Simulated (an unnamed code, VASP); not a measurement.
# Zr4SeS7 (1T-ZrS2 zigzag nanoribbon, bare edges, Se on S sites): VASP beside the unnamed code, part 2 of 2

Wanted: the spread between two codes on one cell, functional and k mesh. The cell is taken from a series of runs on this material, whose earlier steps may have relaxed, scaled, displaced or heated it; both programs get it as it stands.

VASP 6.6.1 and the unnamed code.

So far: Starting point; VASP: single point, PBE.

## (3) the unnamed code: single point, PBE

Level of this step: the unnamed code beside VASP: Kohn-Sham DFT, plane waves, PBE (unnamed code).

The unnamed code runs on its default PAW (the set named soft_2) files.

The same cell, functional, mesh and smearing now go to the unnamed code, which takes its cutoff from its data sets.

Contents of input.yaml:

```yaml
crystal:
  lattice:
    - [14.64, 0.0, 0.0]
    - [0.0, 24.79171, 0.0]
    - [0.0, 0.0, 12.92]
  atoms:
    - { symbol: Zr, position: [6.0e-05, 0.20789, 0.48565] }
    - { symbol: S, position: [0.00131, 0.27702, 0.61201] }
    - { symbol: S, position: [0.13539, 0.22009, 0.38502] }
    - { symbol: Zr, position: [0.13122, 0.3257, 0.49361] }
    - { symbol: S, position: [0.12683, 0.40527, 0.60933] }
    - { symbol: S, position: [0.00072, 0.36247, 0.38382] }
    - { symbol: Zr, position: [0.0015, 0.45364, 0.49945] }
    - { symbol: S, position: [0.00201, 0.5355, 0.6134] }
    - { symbol: S, position: [0.12419, 0.49448, 0.38674] }
    - { symbol: Zr, position: [0.12531, 0.58714, 0.4976] }
    - { symbol: Se, position: [0.12676, 0.6664, 0.62648] }
    - { symbol: S, position: [0.99877, 0.62446, 0.38872] }
    - { symbol: Zr, position: [0.00517, 0.72006, 0.49587] }
    - { symbol: S, position: [0.06066, 0.79734, 0.60963] }
    - { symbol: S, position: [0.12178, 0.74218, 0.36821] }
    - { symbol: Zr, position: [0.28139, 0.2143, 0.48341] }
    - { symbol: S, position: [0.25706, 0.28073, 0.61363] }
    - { symbol: S, position: [0.39193, 0.25065, 0.36968] }
    - { symbol: Zr, position: [0.3802, 0.33632, 0.50148] }
    - { symbol: Se, position: [0.37476, 0.4135, 0.63472] }
    - { symbol: S, position: [0.25273, 0.37062, 0.38582] }
    - { symbol: Zr, position: [0.24696, 0.45934, 0.50089] }
    - { symbol: S, position: [0.25009, 0.53997, 0.61551] }
    - { symbol: Se, position: [0.37794, 0.49966, 0.379] }
    - { symbol: Zr, position: [0.37185, 0.59173, 0.51023] }
    - { symbol: S, position: [0.37138, 0.67451, 0.61924] }
    - { symbol: S, position: [0.25221, 0.62358, 0.38652] }
    - { symbol: Zr, position: [0.24456, 0.71964, 0.48694] }
    - { symbol: S, position: [0.20019, 0.79737, 0.60584] }
    - { symbol: S, position: [0.37754, 0.76301, 0.40514] }
    - { symbol: Zr, position: [0.49957, 0.21253, 0.51032] }
    - { symbol: S, position: [0.50235, 0.28805, 0.62245] }
    - { symbol: S, position: [0.60947, 0.25058, 0.37294] }
    - { symbol: Zr, position: [0.62322, 0.3384, 0.5012] }
    - { symbol: S, position: [0.62717, 0.41434, 0.62082] }
    - { symbol: S, position: [0.50066, 0.3762, 0.38801] }
    - { symbol: Zr, position: [0.50245, 0.46468, 0.50869] }
    - { symbol: S, position: [0.49897, 0.54398, 0.62468] }
    - { symbol: S, position: [0.62727, 0.50184, 0.39733] }
    - { symbol: Zr, position: [0.62485, 0.59111, 0.51576] }
    - { symbol: S, position: [0.63091, 0.67428, 0.62134] }
    - { symbol: S, position: [0.5019, 0.63002, 0.40045] }
    - { symbol: Zr, position: [0.49102, 0.71931, 0.51133] }
    - { symbol: S, position: [0.54421, 0.80268, 0.61094] }
    - { symbol: Se, position: [0.62863, 0.75709, 0.37247] }
    - { symbol: Zr, position: [0.71846, 0.21386, 0.48892] }
    - { symbol: S, position: [0.74332, 0.28229, 0.61516] }
    - { symbol: S, position: [0.86236, 0.21845, 0.38861] }
    - { symbol: Zr, position: [0.87231, 0.32522, 0.49455] }
    - { symbol: S, position: [0.87657, 0.4057, 0.61007] }
    - { symbol: S, position: [0.75007, 0.3711, 0.38739] }
    - { symbol: Zr, position: [0.75283, 0.46067, 0.5065] }
    - { symbol: S, position: [0.75379, 0.54057, 0.62118] }
    - { symbol: Se, position: [0.87553, 0.49738, 0.37538] }
    - { symbol: Zr, position: [0.88171, 0.5878, 0.51084] }
    - { symbol: S, position: [0.87951, 0.67006, 0.61924] }
    - { symbol: S, position: [0.75136, 0.6272, 0.39627] }
    - { symbol: Zr, position: [0.759, 0.71145, 0.50442] }
    - { symbol: S, position: [0.65978, 0.80399, 0.51814] }
    - { symbol: S, position: [0.8723, 0.77291, 0.43432] }
kpoints:
  mp_grid: { grid: [1, 1, 1] }
hamiltonian:
  xc: pbe
scf:
  occupations: { method: gaussian, width: 0.025 }
output:
  forces: true
  populations: intrinsic
  dos:
    method: { smearing: { sigma: 0.15 } }
    de: 0.1
    projected: { site_lists: { S: [S], Se: [Se], Zr: [Zr] } }
  eigenvalues: true
  write_density: true
  write_potential: true
  volumetric_format: npy
```

Command:

```
$ dft run input.yaml --threads 4 --pin off --max-ram 8192MiB --backend cpu --events-out ev --progress --plain --runs-dir out
```

Numbers of over 12 decimals in the logs are rounded to 6 here.

What it wrote:

```text
Engine: dft, aarch64-unknown-linux-gnu
Pseudopotentials: kind: paw
Pseudopotential: Zr, paw, valence charge 12, recommended cutoff 420 eV (normal), Zr.paw
Pseudopotential: S, paw, valence charge 6, recommended cutoff 420 eV (normal), S.paw
Pseudopotential: Se, paw, valence charge 16, recommended cutoff 420 eV (normal), Se.paw
Functional definition: PBE
  parameter kappa = 0.804
  parameter beta = 0.066725
  exchange = pbe_x(kappa = kappa, mu = beta*pi^2/3)
  correlation = pbe_c(beta = beta)
Crystal: 60 atoms, lattice volume = 4689.322 Å³
Basis set: ecut = 420 eV, 91781 PW (Γ), exchange–correlation on 200×360×180 points (8 copies of the dense FFT grid, shifted against one another)
Bands: 325, of which v1, the nominal top of the filled ones, is band 265 counted from 1 (264 counted from 0)
Symmetry: 1 space group operations
Space group: P1 (ITA 1), of the structure as read, at distance tolerance 1.7e-4 Å
k-points: 1
Non-local potential: Zr, projectors of the file, l = 0: 3, l = 1: 2, l = 2: 2, l = 3: 2
Non-local potential: S, projectors of the file, l = 0: 2, l = 1: 2, l = 2: 2
Non-local potential: Se, projectors of the file, l = 0: 2, l = 1: 2, l = 2: 3, l = 3: 1
PAW form: soft (Blöchl's): semilocal exchange-correlation on the pseudo side does not see the compensation charge
PAW one-centre angular grid: Zr, 590 points (default); XC on 64 Gauss nodes
PAW one-centre angular grid: S, 110 points (default); XC on 64 Gauss nodes
PAW one-centre angular grid: Se, 590 points (default); XC on 64 Gauss nodes
Initial density: superposition of atomic densities (neutral atoms: chi_scale 0, normalization atom), corrected by the library's trained network
Initial wavefunctions: pseudopotential atomic-orbital guess
Functional: x = pbe(κ = 0.804, μ = 0.219515), c = pbe(β = 0.066725)
SCF iter   1: F=—  HF=-142668.703561 eV  |F-HF|=—  |Δ(HF+E_count)|=         —  Δρ=4.37e-3  dr2=1.14e1  ethr=1.77e-3  ⟨swp⟩=8.0  Hψ=1372  notcnv=0  defer=29
preconditioner: auto → LDOS  [metal: Δε(μ)=0.009 eV  Ē_g=7.000 eV  σ=0.025 eV  W_gap=0.20  n_scr=544 (ndim 8)  ℏωp=9.7 eV  f_vac=0.648  D(μ)=87.50/eV (n_scr^D=496)  β→1.0]
SCF iter   2: F=—  HF=-142668.368678 eV  |F-HF|=—  |Δ(HF+E_count)|=   3.35e-1  Δρ=5.47e-3  dr2=5.82e0  ethr=1.77e-3  ⟨swp⟩=2.0  Hψ=541  notcnv=0  defer=52
SCF iter   3: F=—  HF=-142667.856067 eV  |F-HF|=—  |Δ(HF+E_count)|=   5.13e-1  Δρ=1.76e-3  dr2=1.62e0  ethr=1.10e-3  ⟨swp⟩=2.0  Hψ=495  notcnv=0  defer=40
SCF iter   4: F=—  HF=-142667.781518 eV  |F-HF|=—  |Δ(HF+E_count)|=   7.45e-2  Δρ=2.78e-3  dr2=2.20e0  ethr=3.06e-4  ⟨swp⟩=3.0  Hψ=449  notcnv=0  defer=52
SCF iter   5: F=—  HF=-142667.665250 eV  |F-HF|=—  |Δ(HF+E_count)|=   1.16e-1  Δρ=9.50e-4  dr2=6.55e-1  ethr=3.06e-4  ⟨swp⟩=2.0  Hψ=392  notcnv=0  defer=52
SCF iter   6: F=—  HF=-142667.629173 eV  |F-HF|=—  |Δ(HF+E_count)|=   3.61e-2  Δρ=8.55e-4  dr2=2.23e-1  ethr=1.24e-4  ⟨swp⟩=2.0  Hψ=284  notcnv=0  defer=52
SCF iter   7: F=—  HF=-142667.614692 eV  |F-HF|=—  |Δ(HF+E_count)|=   1.45e-2  Δρ=5.64e-4  dr2=2.08e-1  ethr=4.21e-5  ⟨swp⟩=2.0  Hψ=393  notcnv=0  defer=52
SCF iter   8: F=—  HF=-142667.618832 eV  |F-HF|=—  |Δ(HF+E_count)|=   4.14e-3  Δρ=2.41e-3  dr2=2.20e0  ethr=3.92e-5  ⟨swp⟩=3.0  Hψ=402  notcnv=0  defer=52  recentre
SCF iter   9: F=—  HF=-142667.608149 eV  |F-HF|=—  |Δ(HF+E_count)|=   1.07e-2  Δρ=6.72e-4  dr2=2.01e-1  ethr=3.92e-5  ⟨swp⟩=1.0  Hψ=374  notcnv=0  defer=52
SCF iter  10: F=—  HF=-142667.605461 eV  |F-HF|=—  |Δ(HF+E_count)|=   2.69e-3  Δρ=6.07e-4  dr2=1.47e-1  ethr=3.79e-5  ⟨swp⟩=1.0  Hψ=273  notcnv=0  defer=52
SCF iter  11: F=—  HF=-142667.603601 eV  |F-HF|=—  |Δ(HF+E_count)|=   1.86e-3  Δρ=4.68e-4  dr2=8.68e-2  ethr=2.77e-5  ⟨swp⟩=1.0  Hψ=273  notcnv=0  defer=52
SCF iter  12: F=—  HF=-142667.601982 eV  |F-HF|=—  |Δ(HF+E_count)|=   1.62e-3  Δρ=2.85e-5  dr2=7.89e-5  ethr=1.64e-5  ⟨swp⟩=1.0  Hψ=273  notcnv=0  defer=52
SCF iter  13: F=—  HF=-142667.601454 eV  |F-HF|=—  |Δ(HF+E_count)|=   5.28e-4  Δρ=3.07e-5  dr2=2.98e-4  ethr=1.49e-8  ⟨swp⟩=3.0  Hψ=492  notcnv=0  defer=52
SCF iter  14: F=—  HF=-142667.601460 eV  |F-HF|=—  |Δ(HF+E_count)|=   6.35e-6  Δρ=3.80e-5  dr2=5.23e-4  ethr=1.49e-8  ⟨swp⟩=2.0  Hψ=393  notcnv=0  defer=52
SCF iter  15: F=—  HF=-142667.601454 eV  |F-HF|=—  |Δ(HF+E_count)|=   5.88e-6  Δρ=6.07e-6  dr2=1.13e-5  ethr=1.49e-8  ⟨swp⟩=2.0  Hψ=276  notcnv=0  defer=52
SCF iter  16: F=—  HF=-142667.601455 eV  |F-HF|=—  |Δ(HF+E_count)|=   8.83e-7  Δρ=9.87e-6  dr2=3.21e-5  ethr=2.13e-9  ⟨swp⟩=2.0  Hψ=277  notcnv=0  defer=52  recentre
SCF iter  17: F=—  HF=-142667.601455 eV  |F-HF|=—  |Δ(HF+E_count)|=   2.77e-7  Δρ=2.15e-6  dr2=1.07e-6  ethr=2.13e-9  ⟨swp⟩=1.0  Hψ=273  notcnv=0  defer=52
SCF iter  18: F=—  HF=-142667.601455 eV  |F-HF|=—  |Δ(HF+E_count)|=   9.47e-8  Δρ=1.18e-6  dr2=2.37e-7  ethr=2.01e-10  ⟨swp⟩=2.0  Hψ=397  notcnv=0  defer=52
[...]
Free energy (F): -142667.601455 eV
Harris-Foulkes:  -142667.601455 eV  (|F-HF|=6.34e-8)
Internal energy: -142667.587599 eV  (E = F + TS)
E sigma→0 (E₀):  -142667.594527 eV
Entropy (-TS):   -0.013857 eV (-0.231 meV/atom)
Fermi energy:    -1.023758 eV
--- Per-component energies (eV) ---
  E_band       = -9930.397552
  E_kinetic    = 10974.580248
  E_local      = -202685.556830  (includes V_loc(G=0)·N_el)
  E_nonlocal   = -408.997373
  E_hartree    = 95113.070596
  E_xc         = -7153.265749
  E_vxc        = -7366.101369  (∫ρ·V_xc dr)
  E_paw        = -89636.487778  (= ΣΔE_a)
  E_vpaw       = -670.465945  (= ΣTr[D̂ρ^β])
  E_aug_tail   = -0.002450  (compensation charges beyond the density's cutoff)
  E_ewald      = 51129.071738
  E_smearing   = -0.013857  (= −TS)
  E_closure    = 0.000000  (closes the sum)
  Σ components = -142667.601455   (vs F -142667.601455, Δ=0.00e0)
--- Forces (eV/Å), atoms counted from 1 ---
  atom   1  Zr     0.01391087    -0.00203641     0.01009132
  atom   2  S     -0.00733352     0.02063764    -0.00458014
  atom   3  S     -0.01779354     0.00557018     0.00282741
  atom   4  Zr    -0.00767510    -0.01644686     0.00712981
  atom   5  S      0.00793892     0.00082645     0.00661031
  atom   6  S     -0.00972349     0.00253918    -0.00037849
  atom   7  Zr     0.00109820    -0.00542296     0.00140781
  atom   8  S      0.00359485     0.00232949     0.00245380
  atom   9  S      0.00518532     0.00707768    -0.00284681
  atom  10  Zr     0.00465352     0.00603244     0.00765873
  atom  11  Se    -0.00427495    -0.00236495    -0.00378451
  atom  12  S      0.00566210     0.00474829    -0.00375041
  atom  13  Zr    -0.00100082     0.00203503    -0.00072989
  atom  14  S      0.00376914    -0.00453201    -0.00352136
  atom  15  S      0.00070955    -0.00160121     0.00242104
  atom  16  Zr    -0.00884652     0.00858387    -0.02048048
  atom  17  S     -0.00303005     0.00764613     0.00883336
  atom  18  S     -0.02180101    -0.00478645     0.00209151
  atom  19  Zr    -0.00861594     0.00253291    -0.02884116
  atom  20  Se    -0.00047970    -0.00556845     0.00487873
  atom  21  S      0.02282325    -0.00393600     0.00776730
  atom  22  Zr    -0.01573552     0.00782153     0.01428919
  atom  23  S     -0.00031225    -0.00596367     0.00039748
  atom  24  Se     0.00605767    -0.00151056     0.00013945
[...]
atom  53  S     -0.00115393     0.00337418     0.00172633
  atom  54  Se    -0.00138878    -0.00353379     0.00144460
  atom  55  Zr     0.00440065     0.00074267     0.00402280
  atom  56  S      0.00828656     0.00529735     0.00078154
  atom  57  S     -0.00306729    -0.00271657     0.00010982
  atom  58  Zr    -0.00283104     0.00301041     0.00189640
  atom  59  S      0.00361532     0.00103433     0.00331093
  atom  60  S      0.00888619    -0.00428730    -0.00073269
  max |Σ_I F_I| component: 7.56e-5 eV/Å
--- Band table (eV) ---
  k-point 0: bands = [... 261 lower, -1.4398, -1.1014, -1.0806, -1.0450, -1.0026, -0.8494, -0.7691, -0.7469, ... 56 higher]
--- intrinsic populations: 60 sites ---
  site symbol       q [e]
     0     Zr     11.4078
     1      S      6.4093
     2      S      6.4244
     3     Zr     11.2491
     4      S      6.3680
     5      S      6.4244
     6     Zr     11.2242
     7      S      6.3960
     8      S      6.3746
     9     Zr     11.2672
    10     Se     16.3421
    11      S      6.3766
    12     Zr     11.2627
    13      S      6.1628
    14      S      6.3512
    15     Zr     11.4899
    16      S      6.3941
    17      S      6.2999
    18     Zr     11.3152
    19     Se     16.3434
    20      S      6.3850
    21     Zr     11.2688
    22      S      6.3914
    23     Se     16.3338
[...]
52      S      6.4085
    53     Se     16.3441
    54     Zr     11.2362
    55      S      6.3904
    56      S      6.3821
    57     Zr     11.2560
    58      S      5.8721
    59      S      6.4178
  spilling = 0.000000 (of n_electrons = 530.000000)
```

The job ended after 76 s (4 threads of Arm Neoverse V2, shared host).

In the SCF lines HF is the Harris–Foulkes energy and dr2 the Hartree energy of the density residual, in eV; the loop may stop once dr2 is under the threshold and the program's other checks hold. Hψ counts applications of the Hamiltonian.

## (4) Comparison

Known differences besides the potentials themselves: the data sets hold 530 valence electrons in the unnamed code (on its default PAW (the set named soft_2) files) and 480 in VASP; the cutoff is 420 eV in the unnamed code and 400 eV in VASP (PREC = Accurate, projectors in real space). Total energies have different zeros and are not compared.

The largest component of a force difference here is 124 meV/Å. Where the cell holds vacuum, a pressure given here is an average over it and none of the material.

## (5) Summary of results

```
r.m.s. force difference (single point, PBE) : 18 meV/Å
```

In words: The r.m.s. force difference is 18 meV/Å (single point, PBE), beyond the 12 meV/Å picked in this series as the mark of a large difference. The data sets hold unlike numbers of valence electrons (530 in the unnamed code and 480 in VASP), so part of the differences may come from the potentials. What causes the difference of the single point, PBE pair stays open here. How closely two codes agree says nothing of how well the functional describes the real material.

[Lines on the potential files, build, host, timing and source positions are cut from VASP's logs without a mark.]

[Logs are printed without paths, hosts, clocks, repeated set-up lines and the standing remarks that a program may print on its own settings, such as how far it seeks lower states.]

[Hosts, paths, dates, database ids (printed as entryN), source tags and the programs' standing remarks are cut or masked in the printed files.]

[VASP runs that did not converge can be left out without a line of their own.]
